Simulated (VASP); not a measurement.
OSZICAR of a VASP run on LiTaO$_{3}$ (space group R3c):

File OSZICAR:
```
       N       E                     dE             d eps       ncg     rms          rms(c)
DAV:   1     0.325335338694E+03    0.32534E+03   -0.20771E+04  4994   0.905E+02
DAV:   2    -0.840531177422E+02   -0.40939E+03   -0.39607E+03  5712   0.314E+02
DAV:   3    -0.106687623653E+03   -0.22635E+02   -0.22526E+02  5754   0.762E+01
DAV:   4    -0.107209295310E+03   -0.52167E+00   -0.52099E+00  5308   0.101E+01
DAV:   5    -0.107233064653E+03   -0.23769E-01   -0.23767E-01  5592   0.169E+00    0.595E+01
DAV:   6    -0.100295063452E+03    0.69380E+01   -0.10686E+01  5496   0.239E+01    0.280E+01
DAV:   7    -0.990317287337E+02    0.12633E+01   -0.20185E+00  5408   0.964E+00    0.550E+00
DAV:   8    -0.989569111485E+02    0.74818E-01   -0.29539E-01  5310   0.295E+00    0.943E-01
DAV:   9    -0.989532087099E+02    0.37024E-02   -0.67173E-02  5072   0.121E+00    0.677E-01
DAV:  10    -0.989487434129E+02    0.44653E-02   -0.20529E-02  4952   0.943E-01    0.497E-02
DAV:  11    -0.989488580665E+02   -0.11465E-03   -0.87119E-04  5130   0.162E-01    0.802E-02
DAV:  12    -0.989488203242E+02    0.37742E-04   -0.10935E-04  4994   0.725E-02    0.218E-02
DAV:  13    -0.989488257388E+02   -0.54146E-05   -0.23080E-05  5254   0.279E-02    0.421E-03
DAV:  14    -0.989488259353E+02   -0.19655E-06   -0.36404E-06  4274   0.108E-02
   1 F= -.98948826E+02 E0= -.98948826E+02  d E =-.336276E-16
```

### Question
Which electronic solver shows in the log?

### Answer
It is blocked Davidson (ALGO = Normal, or the opening steps of other solvers). The INCAR had ALGO = Normal.

### Question
Can the final energy be trusted as converged?

### Answer
Only as far as the electronic loop goes: it finished and met its threshold. The plane-wave cutoff of 200 eV is far too low for oxygen, so the energy isn't converged with respect to the basis. The run used EDIFF = 1E-6, NELM = 100 (PBEsol GGA, plane waves, VASP's PBE PAW potentials (set 64)).

The structure comes from a computed database's LiTaO3 entry; how it stands against other phases isn't given here. The cell was not relaxed at this level. The run is one of a series of settings (ENCUT = 200 eV against 400 eV in the base run), some of them coarse on purpose.
